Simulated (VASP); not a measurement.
All values below come from PBEsol GGA, VASP's PBE PAW potentials (set 64) (plane waves; VASP 6.6.1).

VASP ran on this input.

POSCAR:
```
MnO
1
    0.0000000000     2.1809890000     2.1809890000
    2.1809890000     0.0000000000     2.1809890000
    2.1809890000     2.1809890000     0.0000000000
Mn O
1 1
Direct
  0.0000000000   0.0000000000   0.0000000000
  0.5000000000   0.5000000000   0.5000000000
```

**KPOINTS**
```
Automatic mesh
0
Gamma
7 7 7
0.5 0.5 0.5
```

### INCAR
```
ALGO = Normal
EDIFF = 1E-6
ENCUT = 280
GGA = PS
ISIF = 2
ISMEAR = -1
ISPIN = 2
LASPH = .True.
LCHARG = .False.
LMAXMIX = 4
LORBIT = 11
LREAL = .False.
LWAVE = .False.
NELM = 100
PREC = Accurate
SIGMA = 0.1
SYSTEM = MnO
```

POTCAR, in this order: Mn_pv O (PBE.64 set). Program: vasp_std. The INCAR's line for the spin-polarised start is left out here.

This cut-off is too low for oxygen's potential: the stress carries a large Pulay error, which pulls relaxed volumes low and makes up most of the printed pressure, so that isn't the crystal's own. The run has a spin-polarised start. Other spin orders were not tried in this run. MnO's ground state is an antiferromagnetic insulator, which a cell with one Mn can't hold.

Question: Estimate the energy per atom (σ→0), cell moment, pressure, band gap (on the k-mesh).

Answer: 
```yaml
energy per atom (σ→0): -8.684 eV/atom
cell_moment: 4.56 μB
band gap (on the k-mesh): none (metal, semimetal or under 0.01 eV)
pressure: -54.62 GPa
```

### OSZICAR
```
...
DAV:   9    -0.173823412285E+02    0.18139E-01   -0.20338E-02  3084   0.195E+00    0.927E-01
DAV:  10    -0.173855632963E+02   -0.32221E-02   -0.35067E-03  2696   0.775E-01    0.145E-01
DAV:  11    -0.173854274006E+02    0.13590E-03   -0.85076E-04  2932   0.262E-01    0.875E-02
DAV:  12    -0.173854886206E+02   -0.61220E-04   -0.48666E-05  2773   0.769E-02    0.265E-02
DAV:  13    -0.173854902289E+02   -0.16083E-05   -0.28647E-06  2442   0.193E-02    0.216E-02
DAV:  14    -0.173854935456E+02   -0.33167E-05   -0.21337E-06  2155   0.145E-02    0.528E-03
DAV:  15    -0.173854936047E+02   -0.59117E-07   -0.15595E-07  1390   0.471E-03
   1 F= -.17385494E+02 E0= -.17368097E+02  d E =-.347938E-01  mag=     4.5638
```

The structure comes from a computed database's MnO entry, with its cell rescaled; how it stands against other phases isn't given here. The cell was not relaxed at this level. The k-mesh is coarse (spacing up to 0.36 per Å, 2π included), so the numbers may not be converged in it. The run is one of a series of settings (ENCUT = 280 against the base run), some of them coarse on purpose.
